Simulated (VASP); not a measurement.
All values below come from PBE GGA, VASP's PBE PAW potentials (set 64) (plane waves; VASP).

A VASP calculation is set up with these files.

KPOINTS:
```
Automatic
0
Gamma
 1 1 1
```

### POSCAR
```
Ga36N35O
1
    4.8683178927    -8.4321738171     0.0000000000
    4.8683178927     8.4321738171     0.0000000000
    0.0000000000     0.0000000000    10.5562839806
Ga N O
36 35 1
Direct
  0.2222220000   0.1111110000   0.2500000000
  0.1111110000   0.2222220000   0.0000000000
  0.2222220000   0.1111110000   0.7500000000
  0.1111110000   0.2222220000   0.5000000000
  0.2222220000   0.4444440000   0.2500000000
  0.1111110000   0.5555560000   0.0000000000
  0.2222220000   0.4444440000   0.7500000000
  0.1111110000   0.5555560000   0.5000000000
  0.2222220000   0.7777780000   0.2500000000
  0.1111110000   0.8888890000   0.0000000000
  0.2222220000   0.7777780000   0.7500000000
  0.1111110000   0.8888890000   0.5000000000
  0.5555560000   0.1111110000   0.2500000000
  0.4444440000   0.2222220000   0.0000000000
  0.5555560000   0.1111110000   0.7500000000
  0.4398540000   0.2203680000   0.5044820000
  0.5571430000   0.4459850000   0.2461240000
  0.4444440000   0.5555560000   0.0000000000
  0.5555560000   0.4444440000   0.7500000000
  0.4408870000   0.5486690000   0.4999970000
  0.5555560000   0.7777780000   0.2500000000
  0.4444440000   0.8888890000   0.0000000000
  0.5555560000   0.7777780000   0.7500000000
  0.4444440000   0.8888890000   0.5000000000
  0.8888890000   0.1111110000   0.2500000000
  0.7777780000   0.2222220000   0.0000000000
  0.8888890000   0.1111110000   0.7500000000
  0.7777780000   0.2222220000   0.5000000000
  0.8888890000   0.4444440000   0.2500000000
  0.7777780000   0.5555560000   0.0000000000
  0.8888890000   0.4444440000   0.7500000000
  0.7834170000   0.5577960000   0.5017320000
  0.8888890000   0.7777780000   0.2500000000
  0.7777780000   0.8888890000   0.0000000000
  0.8888890000   0.7777780000   0.7500000000
  0.7777780000   0.8888890000   0.5000000000
  0.2182470000   0.1085630000   0.4372870000
  0.1111110000   0.2222220000   0.1885000000
  0.2222220000   0.1111110000   0.9385000000
  0.1111110000   0.2222220000   0.6885000000
  0.2181940000   0.4424130000   0.4413840000
  0.1111110000   0.5555560000   0.1885000000
  0.2222220000   0.4444440000   0.9385000000
  0.1111110000   0.5555560000   0.6885000000
  0.2222220000   0.7777780000   0.4385000000
  0.1111110000   0.8888890000   0.1885000000
  0.2222220000   0.7777780000   0.9385000000
  0.1111110000   0.8888890000   0.6885000000
  0.5504540000   0.1084560000   0.4393280000
  0.4420400000   0.2202410000   0.1914730000
  0.5555560000   0.1111110000   0.9385000000
  0.4438350000   0.2176940000   0.6847170000
  0.4459240000   0.5541460000   0.1876730000
  0.5555560000   0.4444440000   0.9385000000
  0.4420270000   0.5538220000   0.6897780000
  0.5533160000   0.7744600000   0.4406690000
  0.4444440000   0.8888890000   0.1885000000
  0.5555560000   0.7777780000   0.9385000000
  0.4444440000   0.8888890000   0.6885000000
  0.8888890000   0.1111110000   0.4385000000
  0.7777780000   0.2222220000   0.1885000000
  0.8888890000   0.1111110000   0.9385000000
  0.7777780000   0.2222220000   0.6885000000
  0.8917550000   0.4504960000   0.4378200000
  0.7795290000   0.5531190000   0.1930920000
  0.8888890000   0.4444440000   0.9385000000
  0.7794330000   0.5603620000   0.6876710000
  0.8907020000   0.7818900000   0.4348710000
  0.7777780000   0.8888890000   0.1885000000
  0.8888890000   0.7777780000   0.9385000000
  0.7777780000   0.8888890000   0.6885000000
  0.5580270000   0.4449200000   0.4424060000
```

**INCAR**
```
! general
SYSTEM =Ga36N35O
PREC   =Normal
ENCUT  =400
LREAL  =Auto   ! projection in real space or not
LASPH  =T   ! aspherical one-centre terms
ISYM   =0
NELECT =286.0

! electronic loop
EDIFF  =1E-5
NELM   =100   ! most electronic steps
NELMIN =4
ALGO   =Fast   ! Davidson, then RMM-DIIS
LMAXMIX=4   ! l cut-off of mixed one-centre charges

! smearing
ISMEAR =0
SIGMA  =0.05

! functional
GGA    =PE

! ions
IBRION =2   ! conjugate gradients
NSW    =60   ! most ionic steps
ISIF   =2
EDIFFG =-0.03   ! ionic stop

! output
LWAVE  =T
LCHARG =F
```

POTCAR, in this order: Ga N O (PBE.64 set). Program: vasp_gam.

Output of the run:

File OSZICAR:
```
       N       E                     dE             d eps       ncg     rms          rms(c)
DAV:   1     0.198116149060E+04    0.19812E+04   -0.13008E+05   368   0.123E+03
DAV:   2    -0.275724553692E+03   -0.22569E+04   -0.21494E+04   452   0.291E+02
DAV:   3    -0.501565537002E+03   -0.22584E+03   -0.22231E+03   432   0.977E+01
DAV:   4    -0.508346121944E+03   -0.67806E+01   -0.67321E+01   456   0.174E+01
DAV:   5    -0.508541942095E+03   -0.19582E+00   -0.19543E+00   472   0.273E+00    0.522E+01
RMM:   6    -0.438155701804E+03    0.70386E+02   -0.29854E+02   360   0.293E+01    0.213E+01
RMM:   7    -0.441539101393E+03   -0.33834E+01   -0.62286E+01   360   0.137E+01    0.122E+01
RMM:   8    -0.440685739515E+03    0.85336E+00   -0.43710E+00   360   0.447E+00    0.285E+00
RMM:   9    -0.440755582149E+03   -0.69843E-01   -0.90159E-01   371   0.183E+00    0.133E+00
RMM:  10    -0.440757749615E+03   -0.21675E-02   -0.44649E-01   396   0.102E+00    0.664E-01
RMM:  11    -0.440766254393E+03   -0.85048E-02   -0.50953E-02   362   0.466E-01    0.479E-01
RMM:  12    -0.440770707511E+03   -0.44531E-02   -0.17738E-02   376   0.260E-01    0.336E-01
RMM:  13    -0.440767504867E+03    0.32026E-02   -0.27730E-02   360   0.279E-01    0.853E-02
RMM:  14    -0.440767584964E+03   -0.80098E-04   -0.30567E-03   365   0.124E-01    0.303E-02
RMM:  15    -0.440767696078E+03   -0.11111E-03   -0.89345E-04   402   0.449E-02    0.400E-02
RMM:  16    -0.440767670053E+03    0.26025E-04   -0.54469E-04   359   0.408E-02    0.123E-02
RMM:  17    -0.440767674904E+03   -0.48512E-05   -0.89161E-05   346   0.185E-02
   1 F= -.44076767E+03 E0= -.44073097E+03  d E =-.440768E+03
       N       E                     dE             d eps       ncg     rms          rms(c)
DAV:   1    -0.440979874992E+03   -0.21220E+00   -0.10892E+02   384   0.262E+01    0.247E+00
RMM:   2    -0.441126953776E+03   -0.14708E+00   -0.24245E+00   360   0.338E+00    0.114E+00
RMM:   3    -0.441119966860E+03    0.69869E-02   -0.32215E-01   372   0.120E+00    0.765E-01
RMM:   4    -0.441109379547E+03    0.10587E-01   -0.89674E-02   362   0.589E-01    0.300E-01
RMM:   5    -0.441111366565E+03   -0.19870E-02   -0.30087E-02   417   0.295E-01    0.146E-01
RMM:   6    -0.441111372187E+03   -0.56219E-05   -0.27954E-03   362   0.113E-01    0.884E-02
RMM:   7    -0.441111456996E+03   -0.84809E-04   -0.10633E-03   382   0.635E-02    0.262E-02
RMM:   8    -0.441111459111E+03   -0.21149E-05   -0.21686E-04   383   0.288E-02    0.142E-02
RMM:   9    -0.441111465423E+03   -0.63126E-05   -0.74607E-05   329   0.154E-02
   2 F= -.44111147E+03 E0= -.44107708E+03  d E =-.343791E+00
       N       E                     dE             d eps       ncg     rms          rms(c)
DAV:   1    -0.441164476186E+03   -0.53017E-01   -0.88516E+00   400   0.756E+00    0.667E-01
RMM:   2    -0.441175814833E+03   -0.11339E-01   -0.19629E-01   360   0.961E-01    0.329E-01
RMM:   3    -0.441175169580E+03    0.64525E-03   -0.25420E-02   378   0.328E-01    0.217E-01
RMM:   4    -0.441174072888E+03    0.10967E-02   -0.80737E-03   360   0.174E-01    0.680E-02
RMM:   5    -0.441174222624E+03   -0.14974E-03   -0.22208E-03   420   0.795E-02    0.387E-02
RMM:   6    -0.441174219116E+03    0.35075E-05   -0.18147E-04   355   0.293E-02    0.237E-02
RMM:   7    -0.441174221623E+03   -0.25063E-05   -0.74043E-05   342   0.168E-02
   3 F= -.44117422E+03 E0= -.44113918E+03  d E =-.406547E+00
       N       E                     dE             d eps       ncg     rms          rms(c)
DAV:   1    -0.441199604087E+03   -0.25385E-01   -0.91069E+00   384   0.771E+00    0.605E-01
RMM:   2    -0.441214296391E+03   -0.14692E-01   -0.18514E-01   360   0.920E-01    0.265E-01
RMM:   3    -0.441214728581E+03   -0.43219E-03   -0.22420E-02   375   0.323E-01    0.184E-01
RMM:   4    -0.441214051981E+03    0.67660E-03   -0.49916E-03   360   0.150E-01    0.578E-02
RMM:   5    -0.441214141240E+03   -0.89259E-04   -0.12633E-03   414   0.686E-02    0.287E-02
RMM:   6    -0.441214149601E+03   -0.83604E-05   -0.15764E-04   363   0.269E-02    0.149E-02
RMM:   7    -0.441214152672E+03   -0.30715E-05   -0.34095E-05   256   0.123E-02
   4 F= -.44121415E+03 E0= -.44118005E+03  d E =-.399310E-01
       N       E                     dE             d eps       ncg     rms          rms(c)
DAV:   1    -0.441214247666E+03   -0.98065E-04   -0.40069E-02   424   0.509E-01    0.403E-02
RMM:   2    -0.441214315641E+03   -0.67975E-04   -0.84040E-04   360   0.617E-02    0.173E-02
RMM:   3    -0.441214319632E+03   -0.39905E-05   -0.11226E-04   333   0.222E-02    0.122E-02
RMM:   4    -0.441214317032E+03    0.25999E-05   -0.22563E-05   229   0.102E-02
   5 F= -.44121432E+03 E0= -.44118028E+03  d E =-.400954E-01
       N       E                     dE             d eps       ncg     rms          rms(c)
DAV:   1    -0.441219930501E+03   -0.56109E-02   -0.12785E+00   360   0.281E+00    0.225E-01
RMM:   2    -0.441222213505E+03   -0.22830E-02   -0.28061E-02   360   0.345E-01    0.968E-02
RMM:   3    -0.441222314358E+03   -0.10085E-03   -0.32335E-03   393   0.121E-01    0.676E-02
RMM:   4    -0.441222228562E+03    0.85796E-04   -0.58303E-04   361   0.526E-02    0.225E-02
RMM:   5    -0.441222233776E+03   -0.52144E-05   -0.13793E-04   371   0.236E-02    0.115E-02
RMM:   6    -0.441222234270E+03   -0.49446E-06   -0.24931E-05   229   0.102E-02
   6 F= -.44122223E+03 E0= -.44118834E+03  d E =-.791724E-02
       N       E                     dE             d eps       ncg     rms          rms(c)
DAV:   1    -0.441222540247E+03   -0.30647E-03   -0.11965E-01   408   0.858E-01    0.696E-02
RMM:   2    -0.441222759060E+03   -0.21881E-03   -0.26479E-03   360   0.106E-01    0.303E-02
RMM:   3    -0.441222770047E+03   -0.10987E-04   -0.31055E-04   389   0.374E-02    0.211E-02
RMM:   4    -0.441222762655E+03    0.73915E-05   -0.56474E-05   303   0.164E-02
   7 F= -.44122276E+03 E0= -.44118891E+03  d E =-.844562E-02
       N       E                     dE             d eps       ncg     rms          rms(c)
DAV:   1    -0.441224716882E+03   -0.19468E-02   -0.56774E-01   360   0.194E+00    0.134E-01
RMM:   2    -0.441225529370E+03   -0.81249E-03   -0.10231E-02   360   0.222E-01    0.581E-02
RMM:   3    -0.441225588634E+03   -0.59263E-04   -0.14289E-03   390   0.813E-02    0.427E-02
RMM:   4    -0.441225550124E+03    0.38510E-04   -0.24475E-04   362   0.349E-02    0.137E-02
RMM:   5    -0.441225553082E+03   -0.29578E-05   -0.60771E-05   310   0.163E-02
   8 F= -.44122555E+03 E0= -.44119151E+03  d E =-.279043E-02
       N       E                     dE             d eps       ncg     rms          rms(c)
DAV:   1    -0.441225661278E+03   -0.11115E-03   -0.70162E-02   416   0.684E-01    0.481E-02
RMM:   2    -0.441225767896E+03   -0.10662E-03   -0.13089E-03   360   0.798E-02    0.213E-02
RMM:   3    -0.441225777167E+03   -0.92711E-05   -0.18983E-04   372   0.294E-02    0.159E-02
RMM:   4    -0.441225772618E+03    0.45489E-05   -0.32417E-05   253   0.128E-02
   9 F= -.44122577E+03 E0= -.44119166E+03  d E =-.300996E-02
       N       E                     dE             d eps       ncg     rms          rms(c)
DAV:   1    -0.441226543868E+03   -0.76670E-03   -0.45024E-01   360   0.174E+00    0.113E-01
RMM:   2    -0.441227156129E+03   -0.61226E-03   -0.75971E-03   360   0.193E-01    0.498E-02
RMM:   3    -0.441227231844E+03   -0.75716E-04   -0.12815E-03   400   0.729E-02    0.380E-02
RMM:   4    -0.441227199997E+03    0.31848E-04   -0.17979E-04   363   0.308E-02    0.115E-02
RMM:   5    -0.441227201282E+03   -0.12848E-05   -0.43809E-05   260   0.144E-02
  10 F= -.44122720E+03 E0= -.44119299E+03  d E =-.142866E-02
```

OUTCAR:
```
------------------------ aborting loop because EDIFF is reached ----------------------------------------
  FORCE on cell =-STRESS in cart. coord.  units (eV):
  Direction    XX          YY          ZZ          XY          YZ          ZX
  --------------------------------------------------------------------------------------
  Total      -35.0841939    -34.6583488    -41.2843515     -0.0358662      0.0313260     -0.0034940
  in kB      -64.8578495    -64.0706177    -76.3196745     -0.0663035      0.0579103     -0.0064591
  external PRESSURE =     -68.4160472 kB  Pullay stress =       0.0000000 kB
  volume of cell :      866.68
      direct lattice vectors                 reciprocal lattice vectors
     4.868317893 -8.432173817  0.000000000     0.102704879 -0.059296690  0.000000000
     4.868317893  8.432173817  0.000000000     0.102704879  0.059296690  0.000000000
     0.000000000  0.000000000 10.556283981     0.000000000  0.000000000  0.094730305
  FREE ENERGIE OF THE ION-ELECTRON SYSTEM (eV)
  ---------------------------------------------------
  free  energy   TOTEN  =      -441.2272012816 eV

  energy  without entropy=     -441.1587732103  energy(sigma->0) =     -441.19298725

 reached required accuracy - stopping structural energy minimisation
```
(Selected blocks of OUTCAR.)

CONTCAR:
```
Ga36N35O
   1.00000000000000
     4.8683178927000004   -8.4321738171000007    0.0000000000000000
     4.8683178927000004    8.4321738171000007    0.0000000000000000
     0.0000000000000000    0.0000000000000000   10.5562839805999999
  Ga              N               O
    36    35     1
Direct
     0.2212222297728499    0.1106671415180366    0.2499201982677022
     0.1109085014710022    0.2220699137587809    0.0002821395121689
     0.2217130100177882    0.1109026977397236    0.7505875382779692
     0.1093629719634452    0.2212955263623693    0.5008088323410160
     0.2215188063318922    0.4436534106911073    0.2500771795884992
     0.1111303589351964    0.5555339948126155    0.0004893540506173
     0.2214545164356919    0.4437988075249044    0.7506579065545180
     0.1110088570422375    0.5553395239993605    0.5002724583667233
     0.2223206554420414    0.7776637265282443    0.2505415991448494
     0.1110954847721643    0.8888512667501643    0.0003156246753563
     0.2222556652482919    0.7777854466967022    0.7503313949603891
     0.1110302723033854    0.8889307881610480    0.5000567035680867
     0.5558170024411766    0.1104594148481321    0.2500156959789527
     0.4443705398618684    0.2218878969161114    0.0003786970973473
     0.5556486237663262    0.1106284129878062    0.7506009220018403
     0.4396562160260040    0.2131504395428801    0.5022791880104788
     0.5557435997813530    0.4441100631183468    0.2429581878682959
     0.4443307614446242    0.5555068624362808    0.0003534960989039
     0.5555735440356783    0.4441646872570247    0.7512897910329297
     0.4399525349591523    0.5588422216196863    0.5024260257495076
     0.5557778546345253    0.7779752887331960    0.2501204065541593
     0.4445079941472514    0.8888290063994296    0.0005093353103851
     0.5555820206019073    0.7778237784799739    0.7506688029569606
     0.4441972793474964    0.8883882035252200    0.5002205957734737
     0.8884312906280504    0.1108615183497044    0.2502675630231911
     0.7777518214528264    0.2221515632142199    0.0004522675328025
     0.8884039395924677    0.1110240221936767    0.7505848434797975
     0.7778101975796700    0.2220621170396446    0.5007574517819281
     0.8895596721262985    0.4441213604088053    0.2500424840696157
     0.7780443499209233    0.5556653988012434    0.0003087401943603
     0.8891365311285087    0.4443288631915808    0.7506060842735888
     0.7863649205130999    0.5601543793175541    0.5022846054190184
     0.8892914240181349    0.7785043607444015    0.2497920907184698
     0.7777161203286153    0.8888878810712385    0.0003537450780642
     0.8889405370365818    0.7783985813250751    0.7506717270233485
     0.7776439793442845    0.8893817802903496    0.5006998945502767
     0.2221818875913260    0.1121302015079954    0.4380083079017377
     0.1105731328041464    0.2218299300447786    0.1881512453831785
     0.2224929845809423    0.1112668196901056    0.9384880595058176
     0.1105731050078992    0.2218443558453162    0.6885837184120494
     0.2222146365288391    0.4432807074825712    0.4382305866849016
     0.1114130926928020    0.5555083413997008    0.1884284238673271
     0.2224523635651697    0.4445215585966233    0.9385040001432388
     0.1110154847530293    0.5553557738912039    0.6882885803389582
     0.2220242960955262    0.7775728529013968    0.4384742144973386
     0.1111989474425099    0.8887834717856786    0.1882822784458536
     0.2223253540133789    0.7777518080604516    0.9382908006672510
     0.1108887991613606    0.8888900510192308    0.6882278229645205
     0.5556369816312769    0.1115676305405082    0.4380697093031979
     0.4444184786885386    0.2221030764996093    0.1897717329892271
     0.5553904507090027    0.1109978197243599    0.9383988163721366
     0.4448256454057863    0.2228725219043157    0.6880497147889246
     0.4446141580371019    0.5550202010905316    0.1896914475330398
     0.5556258109040311    0.4442976693978988    0.9392108202022110
     0.4446146072175577    0.5545205775184453    0.6881258898230033
     0.5555915295577818    0.7766122073171347    0.4381157405868320
     0.4444841234654486    0.8885761911775349    0.1884301070852490
     0.5552891246479115    0.7772853094170454    0.9384663882237382
     0.4445993897155635    0.8887051679289950    0.6882054250524434
     0.8879959891193733    0.1108294437807366    0.4381487832874439
     0.7777019683934440    0.2222371218933981    0.1882198819552952
     0.8886661139551957    0.1110623193681333    0.9382930308517624
     0.7775656072784831    0.2224091309791559    0.6885696738850209
     0.8879189891163580    0.4439871855200446    0.4380657878826997
     0.7778105678751780    0.5553884026875351    0.1897518869142666
     0.8888972479058543    0.4445882900210015    0.9384965121447506
     0.7768369563955116    0.5553074317578258    0.6880261055597163
     0.8878380571583395    0.7776525399069953    0.4379432932079284
     0.7776311210849979    0.8887652644651722    0.1881231521831516
     0.8888050492272890    0.7776166325676287    0.9384702375023307
     0.7774788863292206    0.8888390834874118    0.6884533032484089
     0.5554749774910163    0.4440665624688787    0.4379649497194038
```

OUTCAR:
```
 val. band max:        2.5328078533   @ k =   0.0000   0.0000   0.0000

 cond. band min:       4.1057658046   @ k =   0.0000   0.0000   0.0000


 Fermi energy:         2.5371070935

 k-point     1 :       0.0000    0.0000    0.0000
  band No.  band energies     occupation
      1     -15.8477      2.00000
      2     -12.8409      2.00000
      3     -12.0511      2.00000
      4     -11.9921      2.00000
      5     -11.6784      2.00000
      6     -11.6765      2.00000
      7     -11.6279      2.00000
      8     -11.6277      2.00000
      9     -11.5985      2.00000
     10     -11.4842      2.00000
     11     -11.0308      2.00000
     12     -11.0210      2.00000
     13     -11.0197      2.00000
     14     -11.0072      2.00000
     15     -11.0053      2.00000
     16     -10.9922      2.00000
     17     -10.9907      2.00000
     18     -10.9445      2.00000
     19     -10.9435      2.00000
     20     -10.9391      2.00000
     21     -10.9366      2.00000
     22     -10.7855      2.00000
     23     -10.5698      2.00000
     24     -10.3266      2.00000
     25     -10.2819      2.00000
     26     -10.2803      2.00000
     27     -10.2375      2.00000
     28     -10.2367      2.00000
     29     -10.2358      2.00000
     30     -10.2327      2.00000
     31     -10.1798      2.00000
     32     -10.1514      2.00000
     33     -10.1508      2.00000
     34     -10.1189      2.00000
     35     -10.1187      2.00000
     36     -10.0887      2.00000
     37      -4.1105      2.00000
     38      -3.4653      2.00000
     39      -3.4623      2.00000
     40      -3.4417      2.00000
     41      -3.2967      2.00000
     42      -3.2492      2.00000
     43      -3.1622      2.00000
     44      -3.1616      2.00000
     45      -3.0772      2.00000
     46      -3.0766      2.00000
     47      -3.0671      2.00000
     48      -2.9626      2.00000
     49      -2.8837      2.00000
     50      -2.8807      2.00000
     51      -2.8537      2.00000
...
```

At this cut-off the stress carries a Pulay error, which pulls relaxed volumes low. The cell is charged, with a uniform compensating background. The supercell is sampled at Γ alone, which is coarse: total energies, pressure and levels can be off, energies of defects by several tenths of an eV.

The cell is a supercell with a defect, built from GaN (wurtzite): O_N, charge +3. Oxygen on a nitrogen site is a single donor, so past +1 the electrons come out of the host's valence band. Here levels 142 to 144, at the top of that band, are only partly filled: the cell holds two holes there, not a deep defect level that has been emptied, and the printed valence band maximum isn't the top of a full band. The run is not spin-polarised, so no state with unpaired spins was tried.
